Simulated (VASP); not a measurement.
Computed with PBE GGA, VASP's PBE PAW potentials (set 64) (plane waves; VASP).

Input for VASP

INCAR:
```
ALGO = Normal
LREAL = .FALSE.
ISMEAR = 0
ISIF = 2
LMAXMIX = 4
GGA = PE   ! PBE
LCHARG = .FALSE.
NELM = 100   ! most electronic steps
ENCUT = 300   ! plane-wave cut-off (eV)
SYSTEM = AlNi
LASPH = .TRUE.   ! aspherical one-centre terms
PREC = Accurate
LWAVE = .FALSE.
SIGMA = 0.272
EDIFF = 1E-6   ! SCF stop (eV)
```

**POSCAR**
```
AlNi
1
    2.8213900000     0.0000000000     0.0000000000
    0.0000000000     2.8213900000     0.0000000000
    0.0000000000     0.0000000000     2.8213900000
Al Ni
1 1
Direct
  0.5000000000   0.5000000000   0.5000000000
  0.0000000000   0.0000000000   0.0000000000
```

KPOINTS:
```
Automatic mesh
0
Gamma
9 9 9
0 0 0
```

POTCAR, in this order: Al Ni (PBE.64 set). Program: vasp_std.

Output of the run:

OUTCAR:
```
 ion  position               nearest neighbor table
   1  0.500  0.500  0.500-   2 2.44   2 2.44   2 2.44   2 2.44   2 2.44   2 2.44   2 2.44   2 2.44
  LATTYP: Found a simple cubic cell.
 ALAT       =     2.8213900000
 Subroutine PRICEL returns:
 Original cell was already a primitive cell.
 Subroutine GETGRP returns: Found 48 space group operations
The static configuration has the point symmetry O_h .
The dynamic configuration has the point symmetry O_h .
 Subroutine INISYM returns: Found 48 space group operations
 Subroutine IBZKPT returns following result:
 Found     35 irreducible k-points:

 Following reciprocal coordinates:
            Coordinates               Weight
  0.000000  0.000000  0.000000      1.000000
  0.111111  0.000000  0.000000      6.000000
  0.222222  0.000000  0.000000      6.000000
  0.333333  0.000000  0.000000      6.000000
  0.444444  0.000000  0.000000      6.000000
  0.111111  0.111111  0.000000     12.000000
  0.222222  0.111111  0.000000     24.000000
  0.333333  0.111111  0.000000     24.000000
  0.444444  0.111111  0.000000     24.000000
  0.222222  0.222222  0.000000     12.000000
...
```

**OSZICAR**
```
       N       E                     dE             d eps       ncg     rms          rms(c)
DAV:   1     0.285124891934E+02    0.28512E+02   -0.39945E+03   740   0.888E+02
DAV:   2    -0.112014178689E+02   -0.39714E+02   -0.37358E+02   704   0.171E+02
DAV:   3    -0.119690756698E+02   -0.76766E+00   -0.76257E+00   850   0.298E+01
DAV:   4    -0.119777908988E+02   -0.87152E-02   -0.87131E-02   808   0.297E+00
DAV:   5    -0.119780005234E+02   -0.20962E-03   -0.20962E-03   780   0.444E-01    0.123E+01
DAV:   6    -0.134978972816E+02   -0.15199E+01   -0.54802E+01   768   0.124E+02    0.147E+01
DAV:   7    -0.104985168172E+02    0.29994E+01   -0.15996E+01   770   0.734E+01    0.107E+00
DAV:   8    -0.104947558431E+02    0.37610E-02   -0.31614E-01   804   0.662E+00    0.107E+00
DAV:   9    -0.104796737442E+02    0.15082E-01   -0.56081E-02   796   0.378E+00    0.162E-01
DAV:  10    -0.104794299773E+02    0.24377E-03   -0.80330E-04   762   0.402E-01    0.910E-02
DAV:  11    -0.104794188469E+02    0.11130E-04   -0.40065E-05   992   0.909E-02    0.283E-02
DAV:  12    -0.104794168281E+02    0.20188E-05   -0.53221E-06   704   0.375E-02    0.412E-03
DAV:  13    -0.104794166772E+02    0.15090E-06   -0.19336E-07   354   0.494E-03
   1 F= -.10479417E+02 E0= -.10464379E+02  d E =-.300761E-01
```

OUTCAR:
```
------------------------ aborting loop because EDIFF is reached ----------------------------------------
  FORCE on cell =-STRESS in cart. coord.  units (eV):
  Direction    XX          YY          ZZ          XY          YZ          ZX
  --------------------------------------------------------------------------------------
  Total        1.9724296      1.9724296      1.9724296      0.0000000      0.0000000     -0.0000000
  in kB      140.7092733    140.7092733    140.7092733      0.0000000      0.0000000     -0.0000000
  external PRESSURE =     140.7092733 kB  Pullay stress =       0.0000000 kB
  volume of cell :       22.46
      direct lattice vectors                 reciprocal lattice vectors
     2.821390000  0.000000000  0.000000000     0.354435225  0.000000000  0.000000000
     0.000000000  2.821390000  0.000000000     0.000000000  0.354435225  0.000000000
     0.000000000  0.000000000  2.821390000     0.000000000  0.000000000  0.354435225
 POSITION                                       TOTAL-FORCE (eV/Angst)
 -----------------------------------------------------------------------------------
      1.41070      1.41070      1.41070         0.000000      0.000000      0.000000
      0.00000      0.00000      0.00000         0.000000      0.000000      0.000000
 -----------------------------------------------------------------------------------
    total drift:                               -0.000000      0.000000     -0.000000
  FREE ENERGIE OF THE ION-ELECTRON SYSTEM (eV)
  ---------------------------------------------------
  free  energy   TOTEN  =       -10.4794166772 eV

  energy  without entropy=      -10.4493405652  energy(sigma->0) =      -10.46437862
```
(Selected blocks of OUTCAR.)

**OUTCAR**
```
 val. band max:       10.8437602404   @ k =   0.3333   0.1111   0.0000

 cond. band min:      10.9655241983   @ k =   0.3333   0.1111   0.1111


 Fermi energy:        10.9026137766

 k-point     1 :       0.0000    0.0000    0.0000
  band No.  band energies     occupation
      1      -0.7246      2.00000
      2       7.3365      2.00000
      3       7.3365      2.00000
      4       9.2010      2.00000
      5       9.2010      2.00000
      6       9.2010      2.00000
      7      16.6557      0.00000
      8      16.6557      0.00000
      9      16.6557      0.00000
     10      19.2382      0.00000

 k-point     2 :       0.1111    0.0000    0.0000
  band No.  band energies     occupation
      1      -0.4873      2.00000
      2       7.3161      2.00000
      3       7.3940      2.00000
      4       9.0977      2.00000
      5       9.0977      2.00000
      6       9.2123      2.00000
      7      14.7123      0.00000
      8      16.9663      0.00000
      9      16.9663      0.00000
     10      19.2408      0.00000

 k-point     3 :       0.2222    0.0000    0.0000
  band No.  band energies     occupation
      1       0.2156      2.00000
      2       7.0989      2.00000
      3       7.5438      2.00000
      4       8.8557      2.00000
      5       8.8557      2.00000
      6       9.2410      2.00000
      7      12.2810      0.00000
      8      17.8338      0.00000
      9      17.8338      0.00000
     10      19.2477      0.00000

 k-point     4 :       0.3333    0.0000    0.0000
  band No.  band energies     occupation
      1       1.3540      2.00000
      2       6.2216      2.00000
      3       7.7220      2.00000
      4       8.6075      2.00000
      5       8.6075      2.00000
      6       9.2739      2.00000
      7      10.7460      1.58462
      8      19.1322      0.00000
      9      19.1322      0.00000
     10      19.2567      0.00000

 k-point     5 :       0.4444    0.0000    0.0000
...
```

At this cut-off the stress carries a Pulay error, which pulls relaxed volumes low.

The structure comes from a computed database's AlNi entry; how it stands against other phases isn't given here. The lattice was scaled from that entry's and not relaxed: it is compressed, which is the main cause of the large positive pressure, not the Pulay error. The run is not spin-polarised, so no magnetic state was tried. The electron count is odd and the run is not spin-polarised, which forces a metal.
